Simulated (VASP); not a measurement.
Data:

```xyz
3
Lattice="1.8841 -3.2634 0.0000 1.8841 3.2634 0.0000 0.0000 0.0000 5.3825" Properties=species:S:1:pos:R:3 pbc="T T T"
Sn     0.0000     0.0000     0.0000
Se     1.8841     1.0878     1.5794
Se     1.8841    -1.0878     3.8030
```

Calculation: LDA (Ceperley-Alder, Perdew-Zunger), VASP's LDA PAW potentials (set 64) (plane waves; VASP). Numerical set-up: 500 eV cut-off, 9×9×6 Γ-centred mesh, first-order Methfessel-Paxton smearing of 0.10 eV, potentials Sn_d Se.

The ions, cell shape and volume at an external pressure of 5.0 GPa are relaxed. Which structure does the run end with?

```xyz
3
Lattice="1.8845 -3.2641 0.0000 1.8845 3.2641 0.0000 0.0000 0.0000 5.4196" Properties=species:S:1:pos:R:3 pbc="T T T"
Sn     0.0000     0.0000     5.4196
Se     1.8845     1.0880     1.5736
Se     1.8845    -1.0880     3.8460
```
Space group P-3m1 (164), at a tolerance of 0.03 Å.

How do energy and volume change from the first to the last step?

The energy (σ→0) changes by -5.3 meV/atom and the volume by +0.7 %, in 7 ionic steps.

```csv
step,E(σ→0) (eV),max force (eV/Å),pressure (GPa),volume (Å³)
1,-13.6828,0.041,5.24,66.19
2,-13.6928,0.055,4.82,66.50
3,-13.6912,0.053,4.90,66.45
4,-13.6924,0.031,4.93,66.48
5,-13.6944,0.001,5.02,66.54
6,-13.6950,0.012,5.05,66.56
7,-13.6989,0.004,4.96,66.67
```

The compound is SnSe2 in the 1T layered structure. This run relaxes it under an external pressure of 5 GPa. Symmetry was kept, so distortions that lower it aren't found.
